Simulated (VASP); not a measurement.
All values below come from PBE GGA, VASP's PBE PAW potentials (set 64) (plane waves; VASP).

VASP ran on this input.

**INCAR**
```
# general
SYSTEM  =  NaF
PREC    =  Accurate
ENCUT   =  520   # plane-wave cut-off (eV)
LREAL   =  .FALSE.
LASPH   =  .TRUE.

# electronic loop
EDIFF   =  1E-6   # SCF stop (eV)
NELM    =  100   # most electronic steps
ALGO    =  Normal

# smearing
ISMEAR  =  0   # Gaussian
SIGMA   =  0.05   # width (eV)

# functional
GGA     =  PE

# output
LWAVE   =  .TRUE.
LCHARG  =  .FALSE.
```

KPOINTS:
```
Regular mesh
0
gamma
8 8 8
0 0 0
```

**POSCAR**
```
NaF
1
    0.0000000000     2.2734437899     2.2734437899
    2.2734437899     0.0000000000     2.2734437899
    2.2734437899     2.2734437899     0.0000000000
Na F
1 1
Direct
  0.0000000000   0.0000000000   0.0000000000
  0.5000000000   0.5000000000   0.5000000000
```

POTCAR, in this order: Na_pv F (PBE.64 set). Program: vasp_std.

The resulting files:

### OSZICAR
```
       N       E                     dE             d eps       ncg     rms          rms(c)
DAV:   1     0.108739741202E+03    0.10874E+03   -0.83571E+03   653   0.160E+03
DAV:   2    -0.368243343104E+01   -0.11242E+03   -0.10488E+03   660   0.354E+02
DAV:   3    -0.935843844449E+01   -0.56760E+01   -0.56610E+01   743   0.835E+01
DAV:   4    -0.941658987593E+01   -0.58151E-01   -0.58142E-01   695   0.892E+00
DAV:   5    -0.941726222583E+01   -0.67235E-03   -0.67234E-03   725   0.973E-01    0.543E+00
DAV:   6    -0.853473589622E+01    0.88253E+00   -0.37280E+00   793   0.194E+01    0.179E+00
DAV:   7    -0.852544121704E+01    0.92947E-02   -0.28266E-02   650   0.254E+00    0.104E+00
DAV:   8    -0.852672500020E+01   -0.12838E-02   -0.26155E-02   641   0.393E+00    0.113E-01
DAV:   9    -0.852743313880E+01   -0.70814E-03   -0.33841E-03   731   0.657E-01    0.744E-02
DAV:  10    -0.852737433546E+01    0.58803E-04   -0.42169E-04   653   0.320E-01    0.109E-02
DAV:  11    -0.852737639851E+01   -0.20630E-05   -0.12069E-05   737   0.526E-02    0.204E-03
DAV:  12    -0.852737653256E+01   -0.13405E-06   -0.82438E-07   647   0.119E-02
   1 F= -.85273765E+01 E0= -.85273765E+01  d E =-.246086E-14
```

OUTCAR:
```
------------------------ aborting loop because EDIFF is reached ----------------------------------------
  FORCE on cell =-STRESS in cart. coord.  units (eV):
  Direction    XX          YY          ZZ          XY          YZ          ZX
  --------------------------------------------------------------------------------------
  Total        0.8165148      0.8165148      0.8165148      0.0000000      0.0000000      0.0000000
  in kB       55.6662556     55.6662556     55.6662556      0.0000000      0.0000000      0.0000000
  external PRESSURE =      55.6662556 kB  Pullay stress =       0.0000000 kB
  volume of cell :       23.50
      direct lattice vectors                 reciprocal lattice vectors
     0.000000000  2.273443790  2.273443790    -0.219930663  0.219930663  0.219930663
     2.273443790  0.000000000  2.273443790     0.219930663 -0.219930663  0.219930663
     2.273443790  2.273443790  0.000000000     0.219930663  0.219930663 -0.219930663
  FREE ENERGIE OF THE ION-ELECTRON SYSTEM (eV)
  ---------------------------------------------------
  free  energy   TOTEN  =        -8.5273765326 eV

  energy  without entropy=       -8.5273765326  energy(sigma->0) =       -8.52737653
```
(Selected blocks of OUTCAR.)

The compound is NaF in the rock salt structure. The cell was held fixed and is not at PBE's equilibrium volume: the positive pressure shows that it is compressed and would expand if relaxed with PBE.
